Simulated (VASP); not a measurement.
All values below come from revTPSS meta-GGA, VASP's PBE PAW potentials (set 64) (plane waves; VASP).

VASP ran on this input.

File KPOINTS:
```
Regular mesh
0
Gamma
 6 6 6
0 0 0
```

File POSCAR:
```
Sn
1
    0.0000000000     3.2445000000     3.2445000000
    3.2445000000     0.0000000000     3.2445000000
    3.2445000000     3.2445000000     0.0000000000
Sn
2
Direct
  0.0000000000   0.0000000000   0.0000000000
  0.2500000000   0.2500000000   0.2500000000
```

INCAR:
```
LREAL = F
LWAVE = F
NELM = 100   # most electronic steps
PREC = Accurate
ALGO = Normal   # blocked Davidson
ISIF = 3   # ions, shape and volume
LASPH = T   # aspherical one-centre terms
METAGGA = RTPSS
LMAXMIX = 4
ISMEAR = 0
LMIXTAU = T
EDIFFG = -0.01   # ionic stop
NSW = 60
LCHARG = F
EDIFF = 1E-6
SYSTEM = Sn
SIGMA = 0.05   # width (eV)
IBRION = 2
ENCUT = 520   # plane-wave cut-off (eV)
```

POTCAR, in this order: Sn_d (PBE.64 set). Program: vasp_std.

What VASP printed:

OSZICAR:
```
       N       E                     dE             d eps       ncg     rms          rms(c)
DAV:   1     0.236043279895E+03    0.23604E+03   -0.15329E+04   576   0.222E+03
DAV:   2     0.449417352722E+02   -0.19110E+03   -0.18905E+03   578   0.431E+02
DAV:   3     0.262399031165E+02   -0.18702E+02   -0.18570E+02   648   0.155E+02
DAV:   4     0.256999424972E+02   -0.53996E+00   -0.53928E+00   652   0.289E+01
DAV:   5     0.256891814690E+02   -0.10761E-01   -0.10760E-01   652   0.399E+00    0.118E+01
DAV:   6     0.292511577931E+02    0.35620E+01   -0.17424E+01   704   0.733E+01    0.219E+00
DAV:   7     0.284169267597E+02   -0.83423E+00   -0.20416E+00   580   0.204E+01    0.116E+00
DAV:   8     0.289549955539E+02    0.53807E+00   -0.12890E+00   576   0.171E+01    0.728E-01
DAV:   9     0.283780680935E+02   -0.57693E+00   -0.62862E-01   580   0.116E+01    0.141E-01
DAV:  10     0.283747623695E+02   -0.33057E-02   -0.54548E-02   620   0.286E+00    0.261E-01
DAV:  11     0.283636348859E+02   -0.11127E-01   -0.10813E-02   588   0.162E+00    0.864E-02
DAV:  12     0.283651035963E+02    0.14687E-02   -0.35019E-03   586   0.780E-01    0.895E-02
DAV:  13     0.283628758823E+02   -0.22277E-02   -0.17955E-03   580   0.526E-01    0.374E-02
DAV:  14     0.283628513395E+02   -0.24543E-04   -0.44869E-04   588   0.323E-01    0.110E-02
DAV:  15     0.283626086921E+02   -0.24265E-03   -0.44575E-05   588   0.966E-02    0.494E-03
DAV:  16     0.283626347934E+02    0.26101E-04   -0.33474E-06   480   0.215E-02    0.372E-03
DAV:  17     0.283625894001E+02   -0.45393E-04   -0.12607E-05   576   0.479E-02    0.128E-03
DAV:  18     0.283625890950E+02   -0.30516E-06   -0.15546E-06   472   0.174E-02
   1 F= 0.28362589E+02 E0= 0.28362856E+02  d E =0.283626E+02
       N       E                     dE             d eps       ncg     rms          rms(c)
DAV:   1     0.279397345759E+02   -0.42285E+00   -0.10107E+01   632   0.591E+01    0.361E+00
DAV:   2     0.283026385701E+02    0.36290E+00   -0.76525E-01   696   0.162E+01    0.148E+00
DAV:   3     0.283575252781E+02    0.54887E-01   -0.19436E-01   736   0.561E+00    0.534E-01
DAV:   4     0.283543509483E+02   -0.31743E-02   -0.30126E-02   576   0.221E+00    0.289E-01
DAV:   5     0.283576638924E+02    0.33129E-02   -0.61848E-03   684   0.101E+00    0.147E-01
DAV:   6     0.283561735836E+02   -0.14903E-02   -0.31520E-03   598   0.754E-01    0.423E-02
DAV:   7     0.283563448281E+02    0.17124E-03   -0.26110E-04   586   0.163E-01    0.266E-02
DAV:   8     0.283562549637E+02   -0.89864E-04   -0.27991E-04   600   0.181E-01    0.873E-03
DAV:   9     0.283561813813E+02   -0.73582E-04   -0.49981E-05   576   0.797E-02    0.755E-03
DAV:  10     0.283561726201E+02   -0.87612E-05   -0.11925E-05   524   0.470E-02    0.174E-03
DAV:  11     0.283561742581E+02    0.16380E-05   -0.55363E-06   450   0.310E-02    0.868E-04
DAV:  12     0.283561717192E+02   -0.25390E-05   -0.46724E-07   366   0.105E-02    0.114E-03
DAV:  13     0.283561716762E+02   -0.42966E-07   -0.30959E-07   290   0.105E-02
   2 F= 0.28356172E+02 E0= 0.28356433E+02  d E =-.641742E-02
       N       E                     dE             d eps       ncg     rms          rms(c)
DAV:   1     0.283266593036E+02   -0.29512E-01   -0.64856E-01   630   0.142E+01    0.952E-01
DAV:   2     0.283522666039E+02    0.25607E-01   -0.57358E-02   682   0.448E+00    0.376E-01
DAV:   3     0.283553792361E+02    0.31126E-02   -0.11368E-02   736   0.131E+00    0.144E-01
DAV:   4     0.283553361811E+02   -0.43055E-04   -0.20005E-03   586   0.602E-01    0.797E-02
DAV:   5     0.283554317814E+02    0.95600E-04   -0.37767E-04   636   0.241E-01    0.395E-02
DAV:   6     0.283553368513E+02   -0.94930E-04   -0.30970E-04   596   0.238E-01    0.127E-02
DAV:   7     0.283553262651E+02   -0.10586E-04   -0.37738E-05   578   0.769E-02    0.833E-03
DAV:   8     0.283553280078E+02    0.17428E-05   -0.16740E-05   468   0.477E-02    0.306E-03
DAV:   9     0.283553185455E+02   -0.94624E-05   -0.40933E-06   448   0.244E-02    0.219E-03
DAV:  10     0.283553237134E+02    0.51679E-05   -0.11188E-06   484   0.118E-02    0.396E-04
DAV:  11     0.283553205805E+02   -0.31329E-05   -0.41200E-07   358   0.822E-03    0.225E-04
DAV:  12     0.283553210126E+02    0.43212E-06   -0.28338E-08   288   0.249E-03
   3 F= 0.28355321E+02 E0= 0.28355582E+02  d E =-.726808E-02
```

### OUTCAR
```
------------------------ aborting loop because EDIFF is reached ----------------------------------------
  FORCE on cell =-STRESS in cart. coord.  units (eV):
  Direction    XX          YY          ZZ          XY          YZ          ZX
  --------------------------------------------------------------------------------------
  Total       -0.0027499     -0.0027499     -0.0027499     -0.0000000     -0.0000000     -0.0000000
  in kB       -0.0627251     -0.0627251     -0.0627251     -0.0000000     -0.0000000     -0.0000000
  external PRESSURE =      -0.0627251 kB  Pullay stress =       0.0000000 kB
  volume of cell :       70.24
      direct lattice vectors                 reciprocal lattice vectors
    -0.000000000  3.274812390  3.274812390    -0.152680502  0.152680502  0.152680502
     3.274812390 -0.000000000  3.274812390     0.152680502 -0.152680502  0.152680502
     3.274812390  3.274812390  0.000000000     0.152680502  0.152680502 -0.152680502
 POSITION                                       TOTAL-FORCE (eV/Angst)
 -----------------------------------------------------------------------------------
      0.00000      0.00000      0.00000        -0.000000     -0.000000     -0.000000
      1.63741      1.63741      1.63741         0.000000      0.000000      0.000000
 -----------------------------------------------------------------------------------
    total drift:                                0.000000      0.000000      0.000000
  FREE ENERGIE OF THE ION-ELECTRON SYSTEM (eV)
  ---------------------------------------------------
  free  energy   TOTEN  =        28.3553210126 eV

  energy  without entropy=       28.3558434917  energy(sigma->0) =       28.35558225

 reached required accuracy - stopping structural energy minimisation
```
(Selected blocks of OUTCAR.)

File CONTCAR:
```
Sn
   1.00000000000000
    -0.0000000000000000    3.2748123900310255    3.2748123900310255
     3.2748123900310255   -0.0000000000000000    3.2748123900310255
     3.2748123900310255    3.2748123900310255    0.0000000000000000
  Sn
     2
Direct
     0.0000000000000000    0.0000000000000000    0.0000000000000000
     0.2500000000000000    0.2500000000000000    0.2500000000000000
```

Energy and stress use the plane-wave basis of the starting cell.

The compound is Sn in the diamond structure, grey tin, stable below 13 °C. This run relaxes it. Symmetry was kept, so distortions that lower it aren't found.
